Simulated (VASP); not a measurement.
Here is a VASP 6.6.1 calculation.

Contents of INCAR:

```
SYSTEM = CsIrF6
  PREC = Accurate
  ENCUT = 520
  EDIFF = 1E-6
  ISMEAR = 1
  SIGMA = 0.0656
  LREAL = .FALSE.
  LASPH = .TRUE.
  NELM = 100
  ALGO = Normal
  ISIF = 2
  LWAVE = .FALSE.
  LCHARG = .FALSE.
  GGA = PE
  NBANDS = 40
```

KPOINTS

```
Automatic mesh
0
G
  4 4 4
  0 0 0
```

POSCAR

```
CsIrF6
1.0
    3.9934190000      2.3056060000      2.7595730000
   -3.9934190000      2.3056060000      2.7595730000
    0.0000000000     -4.6112010000      2.7595730000
F Ir Cs
6 1 1
Direct
    0.1926000000      0.9201000000      0.2905000000
    0.2905000000      0.1926000000      0.9201000000
    0.9201000000      0.2905000000      0.1926000000
    0.8074000000      0.0799000000      0.7095000000
    0.7095000000      0.8074000000      0.0799000000
    0.0799000000      0.7095000000      0.8074000000
    0.0000000000      0.0000000000      0.0000000000
    0.5000000000      0.5000000000      0.5000000000
```

Potentials or basis: VASP PAW PBE potentials, release 64 (F, Ir, Cs_sv).

Command:

```console
$ cat potpaw_PBE.64/F/POTCAR potpaw_PBE.64/Ir/POTCAR potpaw_PBE.64/Cs_sv/POTCAR > POTCAR
$ mpirun -np 1 vasp_std > vasp.out
```

Q: Predict the pressure.

A: 2.7 GPa.

Q: Estimate the largest force.

A: 0.705 eV/Å.

Q: Estimate the band gap on the k mesh.

A: None (metal or under the smearing width).

Forces on the atoms (eV/Å):
```
F    0.416 -0.410  0.395
F    0.147  0.565  0.395
F   -0.563 -0.155  0.395
F   -0.416  0.410 -0.395
F   -0.147 -0.565 -0.395
F    0.563  0.155 -0.395
Ir   0.000  0.000  0.000
Cs   0.000  0.000  0.000
```

The run has no spin-orbit coupling, so splittings on Cs, Ir are missing.

Cost: the PBE single point behind this (8 atoms in its input) took 3.2 min on one MPI rank of Intel Xeon Platinum 8375C (Ice Lake). The host was shared, so the time is rough.
